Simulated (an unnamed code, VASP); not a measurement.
# Cross-check of ZrSe2 between VASP and the unnamed code

Wanted: the spread between two codes on one cell, functional and k mesh. The cell is taken from a series of runs on this material, whose earlier steps may have relaxed, scaled, displaced or heated it; both programs get it as it stands.

Calculated with the unnamed code; plane waves, with VASP 6.6.1 beside it; PBE.

### Step 1. Starting point

The cell holds 3 atoms: 1 Zr and 2 Se. Cell: a = 3.761 Å, b = 3.789 Å, c = 29.927 Å, α = 90.0°, β = 90.0°, γ = 119.8°. Vacuum lies along c.

Structure file:

```
Zr Se
1.0
     3.76090    0.00000    0.00000
    -1.88045    3.28994    0.00000
     0.00000    0.00000   29.92720
Zr Se
1 2
Direct
  0.00000 0.00000 0.33414
  0.33252 0.66504 0.38730
  0.66748 0.33496 0.28099
```

### Step 2. VASP: zone-centre phonons, PBE, pair 1

Second derivatives magnify differences that forces hide, and they need a tight electronic threshold.

Lines of VASP's logs that name or quote its potential files are left out.

The input, INCAR:

```
SYSTEM = ZrSe2
PREC = Accurate
ENCUT = 500
EDIFF = 1E-08
NELM = 120
ISMEAR = 0
SIGMA = 0.01
LREAL = .FALSE.
ALGO = Normal
GGA = PE
NBANDS = 18
LASPH = .TRUE.
LORBIT = 11
LWAVE = .FALSE.
LCHARG = .FALSE.
ISIF = 2
IBRION = 8
GGA_COMPAT = .FALSE.
EFERMI = MIDGAP
NELMDL = -8
KPAR = 2
```

The input, POSCAR:

```
ZrSe2
1.0
    3.7609030733      0.0000000000      0.0000000000
   -1.8804515366      3.2899369724      0.0000000000
    0.0000000000      0.0000000000     29.9272000000
Zr Se
1 2
Direct
    0.0000000000      0.0000000000      0.3341441899
    0.3325182668      0.6650365336      0.3872987852
    0.6674817332      0.3349634664      0.2809895946
```

The input, KPOINTS:

```
Automatic mesh
0
Gamma
12 12 1
0 0 0
```

The projector-augmented-wave data sets are Zr_sv and Se (PBE family, release 64).

Command:

```console
mpirun -np 2 vasp_std
```

Numbers of over 12 decimals in the logs are rounded to 6 here.

Output:

```text
[banner, memory and clock lines left out]
running    2 mpi-ranks, on    1 nodes
 distrk:  each k-point on    1 cores,    2 groups
 distr:  one band on    1 cores,    1 groups

 POSCAR found type information on POSCAR ZrSe
 POSCAR found :  2 types and       3 ions
 LDA part: xc-table for (Slater+PW92), standard interpolation
 POSCAR, INCAR and KPOINTS ok, starting setup
 FFT: planning ... GRIDC
 FFT: planning ... GRID_SOFT
 FFT: planning ... GRID
 WAVECAR not read
 entering main loop
       N       E                     dE             d eps       ncg     rms          rms(c)
DAV:   1     0.156817367028E+03    0.15682E+03   -0.96785E+03  2028   0.926E+02
DAV:   2    -0.141895881702E+01   -0.15824E+03   -0.15538E+03  2126   0.205E+02
DAV:   3    -0.207085245937E+02   -0.19290E+02   -0.19224E+02  2846   0.642E+01
DAV:   4    -0.212452527317E+02   -0.53673E+00   -0.53583E+00  2264   0.978E+00
DAV:   5    -0.212648215171E+02   -0.19569E-01   -0.19561E-01  2550   0.157E+00
DAV:   6    -0.212650577622E+02   -0.23625E-03   -0.23621E-03  2224   0.183E-01
DAV:   7    -0.212650642193E+02   -0.64571E-05   -0.64568E-05  2430   0.257E-02
DAV:   8    -0.212650643788E+02   -0.15955E-06   -0.15946E-06  2328   0.395E-03    0.128E+01
DAV:   9    -0.196575494072E+02    0.16075E+01   -0.58896E+00  1652   0.129E+01    0.514E+00
DAV:  10    -0.195959714518E+02    0.61578E-01   -0.55372E-01  2164   0.398E+00    0.209E+00
DAV:  11    -0.195938988122E+02    0.20726E-02   -0.79955E-02  2016   0.166E+00    0.468E-01
DAV:  12    -0.195926419361E+02    0.12569E-02   -0.85186E-03  2270   0.663E-01    0.208E-01
DAV:  13    -0.195917647173E+02    0.87722E-03   -0.12501E-03  2292   0.248E-01    0.884E-02
DAV:  14    -0.195916529361E+02    0.11178E-03   -0.59850E-05  2256   0.453E-02    0.288E-02
[...]
DAV:  22    -0.195920673468E+02   -0.81930E-05   -0.35503E-07  1936   0.131E-03    0.367E-04
DAV:  23    -0.195920718321E+02   -0.44853E-05   -0.12001E-07  1970   0.808E-04    0.116E-04
DAV:  24    -0.195920734521E+02   -0.16201E-05   -0.27936E-08  1814   0.370E-04    0.151E-04
DAV:  25    -0.195920739754E+02   -0.52332E-06   -0.18847E-09  1684   0.153E-04    0.231E-05
DAV:  26    -0.195920741168E+02   -0.14139E-06    0.70008E-10  1512   0.747E-05    0.341E-05
DAV:  27    -0.195920741530E+02   -0.36149E-07    0.12506E-09  1364   0.365E-05    0.859E-06
DAV:  28    -0.195920741635E+02   -0.10494E-07    0.13481E-09  1220   0.227E-05    0.237E-06
DAV:  29    -0.195920741656E+02   -0.20918E-08    0.13807E-09  1078   0.921E-06
   1 F= -.19592074E+02 E0= -.19592074E+02  d E =0.000000E+00
 Linear response reoptimize wavefunctions to high precision
DAV:   1    -0.195920741669E+02   -0.13410E-08    0.13784E-09  1254   0.593E-06
DAV:   2    -0.195920741669E+02   -0.29104E-10    0.13828E-09  1042   0.205E-06
DAV:   3    -0.195920741669E+02    0.29104E-10    0.13754E-09  1000   0.115E-06
 Linear response DOF=           6
 Linear response progress:
  Degree of freedom:   1/  6
       N       E                     dE             d eps       ncg     rms          rms(c)
RMM:   1    -0.714019905502E+00   -0.71402E+00    0.31340E+00  1735   0.147E+01
RMM:   2    -0.664006286263E+00    0.50014E-01   -0.21276E-01  2476   0.279E+00    0.218E-01
RMM:   3    -0.666458889949E+00   -0.24526E-02   -0.38049E-02  2887   0.855E-01    0.868E-02
RMM:   4    -0.669008732460E+00   -0.25498E-02   -0.82122E-03  3635   0.298E-01    0.547E-02
RMM:   5    -0.669348943372E+00   -0.34021E-03   -0.60697E-04  3600   0.992E-02    0.191E-02
RMM:   6    -0.669321710537E+00    0.27233E-04   -0.11278E-04  3706   0.491E-02    0.388E-03
RMM:   7    -0.669312971125E+00    0.87394E-05   -0.39515E-05  3875   0.259E-02    0.162E-03
RMM:   8    -0.669319401287E+00   -0.64302E-05   -0.19522E-05  4009   0.155E-02    0.120E-03
RMM:   9    -0.669328578886E+00   -0.91776E-05   -0.92122E-06  3887   0.103E-02    0.187E-04
RMM:  10    -0.669328992849E+00   -0.41396E-06   -0.58048E-06  4063   0.722E-03    0.201E-04
RMM:  11    -0.669329081207E+00   -0.88358E-07   -0.34851E-06  4086   0.554E-03    0.308E-04
RMM:  12    -0.669329177239E+00   -0.96032E-07   -0.13635E-06  3992   0.449E-03    0.246E-04
RMM:  13    -0.669329820967E+00   -0.64373E-06   -0.12195E-06  4082   0.373E-03    0.283E-04
RMM:  14    -0.669330393521E+00   -0.57255E-06   -0.10607E-06  4125   0.317E-03    0.306E-04
[...]
RMM:  14    -0.670454007204E+00   -0.76652E-06   -0.90326E-06  4211   0.345E-03    0.305E-04
RMM:  15    -0.670453761717E+00    0.24549E-06   -0.77346E-06  4117   0.299E-03    0.320E-04
RMM:  16    -0.670454524934E+00   -0.76322E-06   -0.69162E-06  3889   0.265E-03    0.293E-04
 first order change of Fermi-energy   0.20413E-02
 force on displaced ion       1 direction 2 :  -0.000  -2.162   0.205
 Linear response progress:
  Degree of freedom:   3/  6
       N       E                     dE             d eps       ncg     rms          rms(c)
RMM:   1    -0.857481584508E+00   -0.85748E+00    0.34923E+00  1728   0.154E+01
RMM:   2    -0.810058489679E+00    0.47423E-01   -0.16868E-01  2507   0.244E+00    0.230E-01
RMM:   3    -0.812235897756E+00   -0.21774E-02   -0.41440E-02  3063   0.771E-01    0.986E-02
RMM:   4    -0.815526688779E+00   -0.32908E-02   -0.11425E-02  3599   0.286E-01    0.707E-02
[...]
RMM:  31    -0.815969421248E+00    0.14120E-07   -0.16327E-05  3408   0.613E-04    0.284E-04
 first order change of Fermi-energy  -0.57319E-03
 force on displaced ion       1 direction 3 :   0.000   0.211 -13.500
 Linear response progress:
  Degree of freedom:   4/  6
       N       E                     dE             d eps       ncg     rms          rms(c)
RMM:   1    -0.860503617863E-01   -0.86050E-01   -0.17000E-02  6802   0.130E+00
RMM:   2    -0.793708693555E-01    0.66795E-02   -0.77708E-03  5238   0.395E-01    0.914E-02
RMM:   3    -0.797593646039E-01   -0.38850E-03   -0.11236E-03  5736   0.136E-01    0.531E-02
RMM:   4    -0.802561799291E-01   -0.49682E-03   -0.33773E-04  5613   0.838E-02    0.106E-02
RMM:   5    -0.802642847007E-01   -0.81048E-05   -0.11489E-04  6304   0.347E-02    0.618E-03
RMM:   6    -0.802709621925E-01   -0.66775E-05   -0.21691E-05  6472   0.149E-02    0.319E-03
RMM:   7    -0.802847268658E-01   -0.13765E-04   -0.76653E-06  6649   0.698E-03    0.204E-03
RMM:   8    -0.802877338248E-01   -0.30070E-05   -0.12884E-05  6769   0.368E-03    0.476E-04
RMM:   9    -0.802909266808E-01   -0.31929E-05    0.78930E-06  6886   0.189E-03    0.243E-04
RMM:  10    -0.802902902743E-01    0.63641E-06   -0.14044E-06  7094   0.959E-04    0.904E-05
RMM:  11    -0.802904439362E-01   -0.15366E-06    0.21703E-06  7046   0.519E-04    0.686E-05
RMM:  12    -0.802904252143E-01    0.18722E-07   -0.71572E-07  6964   0.304E-04    0.455E-05
RMM:  13    -0.802903662751E-01    0.58939E-07    0.75730E-07  6905   0.188E-04    0.220E-05
RMM:  14    -0.802904056019E-01   -0.39327E-07   -0.38160E-07  7123   0.123E-04    0.117E-05
RMM:  15    -0.802904199935E-01   -0.14392E-07    0.22566E-07  7277   0.844E-05    0.969E-06
RMM:  16    -0.802904553491E-01   -0.35356E-07   -0.29672E-08  6746   0.661E-05    0.516E-06
RMM:  17    -0.802904567607E-01   -0.14116E-08    0.14833E-07  7004   0.540E-05    0.285E-06
RMM:  18    -0.802904629906E-01   -0.62299E-08    0.59527E-09  6930   0.478E-05    0.239E-06
 first order change of Fermi-energy  -0.50388E-03
 force on displaced ion       2 direction 1 :  -3.356   0.008  -0.001
 Linear response progress:
  Degree of freedom:   5/  6
       N       E                     dE             d eps       ncg     rms          rms(c)
RMM:   1    -0.863818306009E-01   -0.86382E-01   -0.17648E-02  3980   0.130E+00
RMM:   2    -0.795969350568E-01    0.67849E-02   -0.77202E-03  3036   0.394E-01    0.918E-02
RMM:   3    -0.799828290234E-01   -0.38589E-03   -0.11520E-03  3320   0.138E-01    0.532E-02
RMM:   4    -0.804796170758E-01   -0.49679E-03   -0.34452E-04  3249   0.846E-02    0.109E-02
RMM:   5    -0.804913359403E-01   -0.11719E-04   -0.11424E-04  3662   0.349E-02    0.632E-03
RMM:   6    -0.804972518998E-01   -0.59160E-05   -0.21555E-05  3805   0.150E-02    0.313E-03
RMM:   7    -0.805111998570E-01   -0.13948E-04   -0.70018E-06  3832   0.701E-03    0.184E-03
RMM:   8    -0.805135496363E-01   -0.23498E-05   -0.16397E-05  3964   0.364E-03    0.479E-04
RMM:   9    -0.805152155416E-01   -0.16659E-05    0.76278E-06  4037   0.183E-03    0.351E-04
RMM:  10    -0.805163703657E-01   -0.11548E-05   -0.40514E-06  3995   0.101E-03    0.637E-05
RMM:  11    -0.805160519510E-01    0.31841E-06    0.32755E-06  4089   0.566E-04    0.675E-05
RMM:  12    -0.805161055622E-01   -0.53611E-07   -0.15949E-06  4077   0.321E-04    0.200E-05
RMM:  13    -0.805161610164E-01   -0.55454E-07    0.70870E-07  4090   0.193E-04    0.839E-06
RMM:  14    -0.805161151810E-01    0.45835E-07   -0.51808E-07  4037   0.121E-04    0.130E-05
RMM:  15    -0.805161514523E-01   -0.36271E-07    0.23411E-07  4096   0.839E-05    0.636E-06
RMM:  16    -0.805161745674E-01   -0.23115E-07   -0.83631E-08  4174   0.622E-05    0.173E-06
RMM:  17    -0.805161731777E-01    0.13897E-08    0.15972E-07  4132   0.502E-05    0.957E-07
RMM:  18    -0.805161785185E-01   -0.53407E-08   -0.33580E-08  3924   0.446E-05    0.139E-06
 first order change of Fermi-energy   0.22432E+00
 force on displaced ion       2 direction 2 :  -0.000  -3.345   0.082
 Linear response progress:
  Degree of freedom:   6/  6
       N       E                     dE             d eps       ncg     rms          rms(c)
RMM:   1    -0.123764273865E+00   -0.12376E+00   -0.98005E-03  3928   0.129E+00
RMM:   2    -0.116076851978E+00    0.76874E-02   -0.68474E-03  3036   0.388E-01    0.153E-01
RMM:   3    -0.116142489876E+00   -0.65638E-04   -0.74765E-04  3118   0.135E-01    0.106E-01
RMM:   4    -0.116274077849E+00   -0.13159E-03   -0.29103E-04  3419   0.701E-02    0.319E-02
RMM:   5    -0.116323261261E+00   -0.49183E-04   -0.89775E-05  3666   0.367E-02    0.876E-03
RMM:   6    -0.116300113445E+00    0.23148E-04   -0.26259E-05  3849   0.177E-02    0.465E-03
RMM:   7    -0.116291342227E+00    0.87712E-05   -0.61971E-06  3727   0.943E-03    0.116E-03
RMM:   8    -0.116292451461E+00   -0.11092E-05   -0.35834E-06  3939   0.469E-03    0.580E-04
RMM:   9    -0.116292783266E+00   -0.33181E-06    0.20624E-06  3942   0.234E-03    0.239E-04
RMM:  10    -0.116292771323E+00    0.11943E-07    0.46485E-06  3992   0.126E-03    0.111E-04
RMM:  11    -0.116292166539E+00    0.60478E-06    0.75103E-07  3888   0.691E-04    0.697E-05
RMM:  12    -0.116292012554E+00    0.15398E-06    0.66655E-07  3809   0.440E-04    0.599E-05
RMM:  13    -0.116291857244E+00    0.15531E-06    0.20080E-06  3743   0.304E-04    0.278E-05
RMM:  14    -0.116291922012E+00   -0.64768E-07    0.12754E-06  4008   0.168E-04    0.196E-05
RMM:  15    -0.116291939142E+00   -0.17130E-07    0.67705E-07  3692   0.125E-04    0.584E-06
RMM:  16    -0.116291963009E+00   -0.23867E-07    0.46202E-07  3914   0.850E-05    0.629E-06
RMM:  17    -0.116291984030E+00   -0.21020E-07    0.91849E-07  3898   0.629E-05    0.357E-06
RMM:  18    -0.116292005756E+00   -0.21726E-07    0.35659E-07  3644   0.560E-05    0.171E-06
RMM:  19    -0.116292016218E+00   -0.10462E-07    0.56326E-07  3862   0.473E-05    0.902E-07
RMM:  20    -0.116292017351E+00   -0.11326E-08    0.41655E-07  3605   0.438E-05    0.574E-07
RMM:  21    -0.116292015660E+00    0.16906E-08    0.38493E-07  3771   0.412E-05    0.236E-07
RMM:  22    -0.116292015352E+00    0.30783E-09    0.23185E-07  3553   0.395E-05    0.204E-07
RMM:  23    -0.116292017133E+00   -0.17808E-08    0.39557E-07  3157   0.387E-05    0.143E-07
RMM:  24    -0.116292014001E+00    0.31319E-08    0.31698E-07  2871   0.384E-05    0.655E-08
 first order change of Fermi-energy  -0.12958E+00
 force on displaced ion       2 direction 3 :   0.000   0.100  -8.361
 Linear response finished
```

Parts of OUTCAR (step 2):

```text
ion  position               nearest neighbor table
   1  0.000  0.000  0.334-   2 2.70   3 2.70   3 2.70   2 2.70   3 2.71   2 2.71
   2  0.333  0.665  0.387-   1 2.70   1 2.70   1 2.71
   3  0.667  0.335  0.281-   1 2.70   1 2.70   1 2.71

  LATTYP: Found a base centered orthorhombic cell.
 ALAT       =     3.7609030733
 B/A-ratio  =     1.7495462703
 C/A-ratio  =     7.9574504891

 Subroutine GETGRP returns: Found  4 space group operations
 (whereof  2 operations were pure point group operations)

The static configuration has the point symmetry C_1h.
 The point group associated with its full space group is C_2h.

 Found     43 irreducible k-points:

   k-points           NKPTS =     43   k-points in BZ     NKDIM =     43   number of bands    NBANDS=     18

   dimension x,y,z NGX =    28 NGY =   28 NGZ =  224
   dimension x,y,z NGXF=    56 NGYF=   56 NGZF=  448

   ENCUT  =  500.0 eV  36.75 Ry    6.06 a.u.   6.86  6.91 54.56*2*pi/ulx,y,z

   NELECT =      24.0000    total number of electrons

 k-points in reciprocal lattice and weights: Automatic mesh
   0.00000000  0.00000000  0.00000000       0.007
   0.08333333 -0.00000000  0.00000000       0.028
   0.16666667 -0.00000000  0.00000000       0.028
   0.25000000  0.00000000  0.00000000       0.028
   0.33333333 -0.00000000  0.00000000       0.028
   0.41666667  0.00000000  0.00000000       0.028
   0.50000000  0.00000000  0.00000000       0.014
   0.00000000  0.08333333  0.00000000       0.014
   0.08333333  0.08333333  0.00000000       0.028
[...]
0.16666667  0.41666667  0.00000000       0.014
   0.00000000  0.50000000  0.00000000       0.007

 average (electrostatic) potential at core
       1 -87.9771       2 -61.0861       3 -61.0861

  Total        0.5528070      0.1452565      0.0458224      0.0000000      0.0017047      0.0000000
  in kB        2.3918741      0.6284927      0.1982632      0.0000000      0.0073760      0.0000000
  external PRESSURE =       1.0728767 kB  Pullay stress =       0.0000000 kB

  energy-cutoff  :      500.00
  volume of cell :      370.29
      direct lattice vectors                 reciprocal lattice vectors
     3.760903073  0.000000000  0.000000000     0.265893585  0.151978595  0.000000000
    -1.880451537  3.289936972  0.000000000     0.000000000  0.303957191  0.000000000
     0.000000000  0.000000000 29.927200000     0.000000000  0.000000000  0.033414419

 POSITION                                       TOTAL-FORCE (eV/Angst)
 -----------------------------------------------------------------------------------
      0.00000      0.00000     10.00000         0.000000      0.000000      0.000000
      0.00000      2.18793     11.59077         0.000000      0.000549      0.017611
      1.88045      1.10201      8.40923        -0.000000     -0.000549     -0.017611
 -----------------------------------------------------------------------------------
    total drift:                                0.000000     -0.000000      0.000015

 Eigenvectors and eigenvalues of the dynamical matrix
 ----------------------------------------------------

   1 f  =    7.556684 THz    47.480044 2PiTHz  252.063838 cm-1    31.251919 meV
             X         Y         Z           dx          dy          dz
      0.000000  0.000000 10.000000     0.000000    0.014532   -0.795835
      0.000000  2.187928 11.590768    -0.000000   -0.007397    0.427975
      1.880452  1.102009  8.409232    -0.000000   -0.007397    0.427975

   2 f  =    5.553503 THz    34.893688 2PiTHz  185.244916 cm-1    22.967432 meV
             X         Y         Z           dx          dy          dz
      0.000000  0.000000 10.000000     0.000000   -0.000000   -0.000000
      0.000000  2.187928 11.590768    -0.000000   -0.013804    0.706972
      1.880452  1.102009  8.409232     0.000000    0.013804   -0.706972

   3 f  =    4.202590 THz    26.405650 2PiTHz  140.183304 cm-1    17.380507 meV
             X         Y         Z           dx          dy          dz
      0.000000  0.000000 10.000000     0.000000   -0.000000    0.000000
      0.000000  2.187928 11.590768    -0.707107   -0.000000   -0.000000
      1.880452  1.102009  8.409232     0.707107    0.000000    0.000000

   4 f  =    4.184739 THz    26.293492 2PiTHz  139.587874 cm-1    17.306683 meV
             X         Y         Z           dx          dy          dz
      0.000000  0.000000 10.000000    -0.000000    0.000000   -0.000000
      0.000000  2.187928 11.590768     0.000000   -0.706972   -0.013804
      1.880452  1.102009  8.409232    -0.000000    0.706972    0.013804

   5 f  =    2.994954 THz    18.817848 2PiTHz   99.900898 cm-1    12.386127 meV
             X         Y         Z           dx          dy          dz
      0.000000  0.000000 10.000000    -0.000000   -0.802716   -0.014374
      0.000000  2.187928 11.590768     0.000000    0.421501    0.007548
      1.880452  1.102009  8.409232     0.000000    0.421501    0.007548

   6 f  =    2.973114 THz    18.680624 2PiTHz   99.172398 cm-1    12.295805 meV
             X         Y         Z           dx          dy          dz
      0.000000  0.000000 10.000000    -0.804801    0.000000    0.000000
      0.000000  2.187928 11.590768     0.419700   -0.000000   -0.000000
      1.880452  1.102009  8.409232     0.419700   -0.000000   -0.000000

   7 f/i=    0.002223 THz     0.013969 2PiTHz    0.074158 cm-1     0.009194 meV
             X         Y         Z           dx          dy          dz
      0.000000  0.000000 10.000000    -0.000000   -0.015026    0.605149
      0.000000  2.187928 11.590768    -0.000000   -0.014065    0.562660
      1.880452  1.102009  8.409232    -0.000000   -0.014065    0.562660

   8 f/i=    0.033586 THz     0.211029 2PiTHz    1.120318 cm-1     0.138902 meV
             X         Y         Z           dx          dy          dz
      0.000000  0.000000 10.000000     0.000000   -0.595995   -0.015301
      0.000000  2.187928 11.590768     0.000000   -0.567525   -0.013917
      1.880452  1.102009  8.409232     0.000000   -0.567525   -0.013917

   9 f/i=    0.042931 THz     0.269742 2PiTHz    1.432017 cm-1     0.177547 meV
             X         Y         Z           dx          dy          dz
      0.000000  0.000000 10.000000     0.593545    0.000000    0.000000
      0.000000  2.187928 11.590768     0.569080    0.000000    0.000000
      1.880452  1.102009  8.409232     0.569080    0.000000    0.000000

 ELASTIC MODULI CONTR FROM IONIC RELAXATION (kBar)
 Direction    XX          YY          ZZ          XY          YZ          ZX
 --------------------------------------------------------------------------------
 XX         -76.6511    -49.1799   -116.5783     -0.0000     43.9229      0.0000
 YY         -49.1799    -74.0839   -115.7570     -0.0000    -39.6628     -0.0000
 ZZ        -116.5783   -115.7570   -216.7506     -0.0000      1.4627      0.0000
 XY          -0.0000     -0.0000     -0.0000    -17.3808     -0.0000     44.9653
 YZ          43.9229    -39.6628      1.4627     -0.0000   -133.3949     -0.0000
 ZX           0.0000     -0.0000      0.0000     44.9653     -0.0000   -116.3281
 --------------------------------------------------------------------------------
```

The gap is read on the k-mesh alone, so it is an upper bound where the band edges lie off the mesh. Energies printed during the response cycles are not total energies of the cell.

[end of part 1 of 2]

[Lines on the potential files, build, host, timing and source positions are cut from VASP's logs without a mark.]

[Logs are printed without paths, hosts, clocks, repeated set-up lines and the standing remarks that a program may print on its own settings, such as how far it seeks lower states.]

[Hosts, paths, dates, database ids (printed as entryN), source tags and the programs' standing remarks are cut or masked in the printed files.]

[VASP runs that did not converge can be left out without a line of their own.]
